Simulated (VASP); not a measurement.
OSZICAR of a VASP run on BaSi$_{2}$ (space group Pnma):

### OSZICAR
```
...
DAV:   1    -0.122196012110E+03   -0.52228E-02   -0.18703E-01  4872   0.123E+00    0.305E-01
DAV:   2    -0.122194169134E+03    0.18430E-02   -0.11031E-02  5410   0.276E-01    0.129E-01
DAV:   3    -0.122193443636E+03    0.72550E-03   -0.23625E-03  2664   0.139E-01
  27 F= -.12219344E+03 E0= -.12219344E+03  d E =-.295823E-03
       N       E                     dE             d eps       ncg     rms          rms(c)
DAV:   1    -0.122193875533E+03    0.29360E-03   -0.59187E-03  4000   0.225E-01    0.531E-02
DAV:   2    -0.122193803868E+03    0.71665E-04   -0.37805E-04  2358   0.571E-02
  28 F= -.12219380E+03 E0= -.12219380E+03  d E =-.656056E-03
       N       E                     dE             d eps       ncg     rms          rms(c)
DAV:   1    -0.122213948558E+03   -0.20073E-01   -0.73553E-01  4860   0.265E+00    0.758E-01
DAV:   2    -0.122197959521E+03    0.15989E-01   -0.46163E-02  5560   0.593E-01    0.365E-01
DAV:   3    -0.122192121614E+03    0.58379E-02   -0.27987E-02  5294   0.475E-01    0.714E-02
DAV:   4    -0.122192362390E+03   -0.24078E-03   -0.15665E-03  3044   0.771E-02
  29 F= -.12219236E+03 E0= -.12219236E+03  d E =0.144148E-02
       N       E                     dE             d eps       ncg     rms          rms(c)
DAV:   1    -0.122200517725E+03   -0.83961E-02   -0.17956E-01  4860   0.130E+00    0.384E-01
DAV:   2    -0.122196873241E+03    0.36445E-02   -0.11518E-02  5586   0.287E-01    0.190E-01
DAV:   3    -0.122195400292E+03    0.14729E-02   -0.65172E-03  3930   0.232E-01    0.229E-02
DAV:   4    -0.122195453608E+03   -0.53317E-04   -0.38991E-04  2376   0.426E-02
  30 F= -.12219545E+03 E0= -.12219545E+03  d E =-.164974E-02
       N       E                     dE             d eps       ncg     rms          rms(c)
DAV:   1    -0.122195684784E+03   -0.28449E-03   -0.61998E-03  3190   0.250E-01    0.668E-02
DAV:   2    -0.122195571546E+03    0.11324E-03   -0.45708E-04  2358   0.642E-02
  31 F= -.12219557E+03 E0= -.12219557E+03  d E =-.176768E-02
       N       E                     dE             d eps       ncg     rms          rms(c)
DAV:   1    -0.122196068998E+03   -0.38421E-03   -0.29876E-02  4978   0.531E-01    0.161E-01
DAV:   2    -0.122195298292E+03    0.77071E-03   -0.16774E-03  2478   0.123E-01
  32 F= -.12219530E+03 E0= -.12219530E+03  d E =-.149442E-02
       N       E                     dE             d eps       ncg     rms          rms(c)
DAV:   1    -0.122194734432E+03    0.13346E-02   -0.39745E-03  3362   0.200E-01    0.711E-02
DAV:   2    -0.122194578045E+03    0.15639E-03   -0.44913E-04  2358   0.637E-02
  33 F= -.12219458E+03 E0= -.12219458E+03  d E =-.774176E-03
       N       E                     dE             d eps       ncg     rms          rms(c)
DAV:   1    -0.122195047189E+03   -0.31276E-03   -0.59192E-03  3252   0.235E-01    0.582E-02
DAV:   2    -0.122194976014E+03    0.71175E-04   -0.30797E-04  2358   0.540E-02
  34 F= -.12219498E+03 E0= -.12219498E+03  d E =-.117215E-02
       N       E                     dE             d eps       ncg     rms          rms(c)
DAV:   1    -0.122195072908E+03   -0.25719E-04   -0.22091E-04  2358   0.459E-02    0.179E-02
DAV:   2    -0.122195064470E+03    0.84385E-05   -0.33114E-05  2352   0.175E-02
  35 F= -.12219506E+03 E0= -.12219506E+03  d E =-.126060E-02
       N       E                     dE             d eps       ncg     rms          rms(c)
DAV:   1    -0.122196372169E+03   -0.12993E-02   -0.26210E-02  4940   0.487E-01    0.133E-01
DAV:   2    -0.122195944529E+03    0.42764E-03   -0.13968E-03  2442   0.110E-01
  36 F= -.12219594E+03 E0= -.12219594E+03  d E =-.880059E-03
       N       E                     dE             d eps       ncg     rms          rms(c)
DAV:   1    -0.122198408117E+03   -0.20359E-02   -0.22381E-01  4994   0.142E+00    0.396E-01
DAV:   2    -0.122194761031E+03    0.36471E-02   -0.14348E-02  5720   0.327E-01    0.181E-01
DAV:   3    -0.122193289621E+03    0.14714E-02   -0.55628E-03  4070   0.211E-01    0.369E-02
DAV:   4    -0.122193338051E+03   -0.48430E-04   -0.46864E-04  2442   0.498E-02
  37 F= -.12219334E+03 E0= -.12219334E+03  d E =0.172642E-02
       N       E                     dE             d eps       ncg     rms          rms(c)
DAV:   1    -0.122197758787E+03   -0.44692E-02   -0.10030E-01  4904   0.948E-01    0.261E-01
DAV:   2    -0.122196330260E+03    0.14285E-02   -0.61211E-03  5080   0.212E-01    0.122E-01
DAV:   3    -0.122195702780E+03    0.62748E-03   -0.23420E-03  2618   0.138E-01
  38 F= -.12219570E+03 E0= -.12219570E+03  d E =-.638311E-03
       N       E                     dE             d eps       ncg     rms          rms(c)
DAV:   1    -0.122195970489E+03    0.35977E-03   -0.48870E-03  3872   0.222E-01    0.551E-02
DAV:   2    -0.122195899657E+03    0.70832E-04   -0.31038E-04  2358   0.523E-02
  39 F= -.12219590E+03 E0= -.12219590E+03  d E =-.835187E-03
       N       E                     dE             d eps       ncg     rms          rms(c)
DAV:   1    -0.122195953147E+03    0.17342E-04   -0.39725E-03  3470   0.192E-01    0.530E-02
DAV:   2    -0.122195891181E+03    0.61966E-04   -0.38387E-04  2352   0.596E-02
  40 F= -.12219589E+03 E0= -.12219589E+03  d E =-.826711E-03
       N       E                     dE             d eps       ncg     rms          rms(c)
DAV:   1    -0.122196388906E+03   -0.43576E-03   -0.16972E-02  4680   0.377E-01    0.975E-02
DAV:   2    -0.122196155581E+03    0.23333E-03   -0.95866E-04  2340   0.914E-02
  41 F= -.12219616E+03 E0= -.12219616E+03  d E =-.264399E-03
       N       E                     dE             d eps       ncg     rms          rms(c)
DAV:   1    -0.122196849357E+03   -0.46045E-03   -0.67142E-02  4966   0.741E-01    0.197E-01
DAV:   2    -0.122195899747E+03    0.94961E-03   -0.38619E-03  4278   0.171E-01
  42 F= -.12219590E+03 E0= -.12219590E+03  d E =-.856588E-05
       N       E                     dE             d eps       ncg     rms          rms(c)
DAV:   1    -0.122196044718E+03    0.80464E-03   -0.26401E-01  4832   0.148E+00    0.395E-01
DAV:   2    -0.122192362242E+03    0.36825E-02   -0.16120E-02  5522   0.344E-01    0.172E-01
DAV:   3    -0.122190964708E+03    0.13975E-02   -0.44032E-03  3930   0.191E-01    0.433E-02
DAV:   4    -0.122190981142E+03   -0.16434E-04   -0.54129E-04  2438   0.592E-02
  43 F= -.12219098E+03 E0= -.12219098E+03  d E =0.491004E-02
       N       E                     dE             d eps       ncg     rms          rms(c)
DAV:   1    -0.122198885440E+03   -0.79207E-02   -0.22677E-01  4872   0.137E+00    0.351E-01
DAV:   2    -0.122196353561E+03    0.25319E-02   -0.13216E-02  5668   0.305E-01    0.156E-01
DAV:   3    -0.122195272551E+03    0.10810E-02   -0.34459E-03  3512   0.168E-01    0.310E-02
DAV:   4    -0.122195279808E+03   -0.72571E-05   -0.36804E-04  2340   0.513E-02
  44 F= -.12219528E+03 E0= -.12219528E+03  d E =0.611373E-03
       N       E                     dE             d eps       ncg     rms          rms(c)
DAV:   1    -0.122195558879E+03   -0.28633E-03   -0.23156E-03  2752   0.148E-01    0.339E-02
DAV:   2    -0.122195537841E+03    0.21039E-04   -0.21886E-04  2364   0.440E-02
  45 F= -.12219554E+03 E0= -.12219554E+03  d E =0.353341E-03
       N       E                     dE             d eps       ncg     rms          rms(c)
DAV:   1    -0.122196951664E+03   -0.13928E-02   -0.24673E-02  4904   0.481E-01    0.140E-01
DAV:   2    -0.122196335451E+03    0.61621E-03   -0.12844E-03  2388   0.108E-01
  46 F= -.12219634E+03 E0= -.12219634E+03  d E =-.797610E-03
       N       E                     dE             d eps       ncg     rms          rms(c)
DAV:   1    -0.122201596046E+03   -0.46444E-02   -0.20611E-01  4892   0.139E+00    0.412E-01
DAV:   2    -0.122196536435E+03    0.50596E-02   -0.13106E-02  5548   0.316E-01    0.194E-01
DAV:   3    -0.122194800862E+03    0.17356E-02   -0.80554E-03  4094   0.255E-01    0.364E-02
DAV:   4    -0.122194879410E+03   -0.78548E-04   -0.43792E-04  2382   0.427E-02
  47 F= -.12219488E+03 E0= -.12219488E+03  d E =0.658431E-03
       N       E                     dE             d eps       ncg     rms          rms(c)
DAV:   1    -0.122197407435E+03   -0.26066E-02   -0.47031E-02  4892   0.660E-01    0.198E-01
DAV:   2    -0.122196400905E+03    0.10065E-02   -0.26223E-03  2872   0.144E-01    0.994E-02
DAV:   3    -0.122196026569E+03    0.37434E-03   -0.19379E-03  2422   0.130E-01
  48 F= -.12219603E+03 E0= -.12219603E+03  d E =-.488729E-03
       N       E                     dE             d eps       ncg     rms          rms(c)
DAV:   1    -0.122196858674E+03   -0.45777E-03   -0.20751E-02  4732   0.455E-01    0.118E-01
DAV:   2    -0.122196434455E+03    0.42422E-03   -0.10718E-03  2366   0.980E-02
  49 F= -.12219643E+03 E0= -.12219643E+03  d E =-.896614E-03
       N       E                     dE             d eps       ncg     rms          rms(c)
DAV:   1    -0.122196365451E+03    0.49322E-03   -0.16744E-03  2358   0.129E-01    0.473E-02
DAV:   2    -0.122196292899E+03    0.72552E-04   -0.22408E-04  2358   0.460E-02
  50 F= -.12219629E+03 E0= -.12219629E+03  d E =-.755058E-03
```

**Question.** Which electronic solver shows in the log?

**Answer.** It is blocked Davidson (ALGO = Normal, or the opening steps of other solvers). The INCAR had ALGO = Normal.

**Question.** Can the final energy be trusted as converged?

**Answer.** Convergence was not reached. It stopped with EDIFF = 1E-03, NELM = 100, NSW = 50 and EDIFFG = -0.01 after 50 ionic steps (LDA (Ceperley-Alder, Perdew-Zunger), plane waves, VASP's LDA PAW potentials (set 64)). The run did not end as a converged relaxation. At this cut-off the stress carries a Pulay error, which pulls relaxed volumes low.  Energy and stress use the plane-wave basis of the starting cell.

The structure comes from a computed database's BaSi2 entry; how it stands against other phases isn't given here. This run relaxes it. Symmetry was kept, so distortions that lower it aren't found. The run is one of a series of settings (EDIFF = 1E-03, EDIFFG = -0.01, ENCUT = 150, IBRION = 2, ISIF = 3, NSW = 50, KPOINTS 4×4×4 Γ-centred mesh against the base run), some of them coarse on purpose.
